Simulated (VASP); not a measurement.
Calculation: rev-vdW-DF2, VASP's PBE PAW potentials (set 64) (plane waves; VASP).

The input files of a VASP run:

**KPOINTS**
```
Automatic
0
Gamma
7 7 7
```

### INCAR
```
# general
SYSTEM    =  Li2Se
PREC      =  Accurate
ENCUT     =  520
LREAL     =  F
LASPH     =  T

# electronic loop
EDIFF     =  1E-7
NELM      =  100
ALGO      =  Normal
LMAXMIX   =  4

# smearing
ISMEAR    =  0
SIGMA     =  0.05

# functional
GGA       =  MK
LUSE_VDW  =  T
AGGAC     =  0.0
PARAM1    =  0.1234568
PARAM2    =  0.7114
ZAB_VDW   =  -1.8867

# ions
ISIF      =  2

# output
LWAVE     =  F
LCHARG    =  F
```

POSCAR:
```
Li2Se
4.1400660
  0.0000000000   0.7071067611   0.7071067611
  0.7071067611   0.0000000000   0.7071067611
  0.7071067611   0.7071067611   0.0000000000
Li Se
2 1
Cartesian
  0.3535533805   0.3535533805   0.3535533805
  1.0606601416   1.0606601416   1.0606601416
  0.0000000000   0.7071067611   0.7071067611
```

POTCAR, in this order: Li_sv Se (PBE.64 set). Program: vasp_std.

Output of the run:

File OSZICAR:
```
       N       E                     dE             d eps       ncg     rms          rms(c)
DAV:   1     0.405718633014E+02    0.40572E+02   -0.57398E+03   400   0.118E+03
DAV:   2    -0.179004225644E+01   -0.42362E+02   -0.39793E+02   478   0.191E+02
DAV:   3    -0.828860101012E+01   -0.64986E+01   -0.64800E+01   700   0.559E+01
DAV:   4    -0.852528353036E+01   -0.23668E+00   -0.23640E+00   570   0.124E+01
DAV:   5    -0.852842802173E+01   -0.31445E-02   -0.31441E-02   598   0.142E+00    0.273E+00
DAV:   6    -0.832852319737E+01    0.19990E+00   -0.35283E-01   428   0.263E+00    0.168E+00
DAV:   7    -0.830867321662E+01    0.19850E-01   -0.17049E-01   536   0.199E+00    0.737E-01
DAV:   8    -0.831361746908E+01   -0.49443E-02   -0.18615E-02   480   0.102E+00    0.203E-01
DAV:   9    -0.831354444527E+01    0.73024E-04   -0.13225E-03   590   0.215E-01    0.101E-01
DAV:  10    -0.831369775569E+01   -0.15331E-03   -0.25546E-04   442   0.125E-01    0.373E-02
DAV:  11    -0.831370199295E+01   -0.42373E-05   -0.15610E-05   550   0.368E-02    0.141E-02
DAV:  12    -0.831370537382E+01   -0.33809E-05   -0.54449E-06   442   0.185E-02    0.543E-03
DAV:  13    -0.831370493080E+01    0.44302E-06   -0.75580E-07   556   0.775E-03    0.165E-03
DAV:  14    -0.831370474713E+01    0.18366E-06   -0.44001E-08   258   0.245E-03    0.305E-04
DAV:  15    -0.831370475948E+01   -0.12350E-07   -0.22626E-08   222   0.130E-03
   1 F= -.83137048E+01 E0= -.83137048E+01  d E =-.107148E-12
```

**OUTCAR**
```
------------------------ aborting loop because EDIFF is reached ----------------------------------------
  FORCE on cell =-STRESS in cart. coord.  units (eV):
  Direction    XX          YY          ZZ          XY          YZ          ZX
  --------------------------------------------------------------------------------------
  Total        0.7857520      0.7857520      0.7857520     -0.0000000      0.0000000      0.0000000
  in kB       25.0893457     25.0893457     25.0893457     -0.0000000      0.0000000      0.0000000
  external PRESSURE =      25.0893457 kB  Pullay stress =       0.0000000 kB
  volume of cell :       50.18
      direct lattice vectors                 reciprocal lattice vectors
     0.000000000  2.927468660  2.927468660    -0.170796021  0.170796021  0.170796021
     2.927468660  0.000000000  2.927468660     0.170796021 -0.170796021  0.170796021
     2.927468660  2.927468660  0.000000000     0.170796021  0.170796021 -0.170796021
 POSITION                                       TOTAL-FORCE (eV/Angst)
 -----------------------------------------------------------------------------------
      1.46373      1.46373      1.46373         0.000000      0.000000      0.000000
      4.39120      4.39120      4.39120        -0.000000     -0.000000     -0.000000
      0.00000      0.00000      0.00000         0.000000     -0.000000      0.000000
 -----------------------------------------------------------------------------------
    total drift:                                0.000000     -0.000000      0.000000
  FREE ENERGIE OF THE ION-ELECTRON SYSTEM (eV)
  ---------------------------------------------------
  free  energy   TOTEN  =        -8.3137047595 eV

  energy  without entropy=       -8.3137047595  energy(sigma->0) =       -8.31370476
```
(Selected blocks of OUTCAR.)

The compound is Li2Se in the antifluorite structure. This cell is one point of a volume scan, at 0.94 of the reference volume.
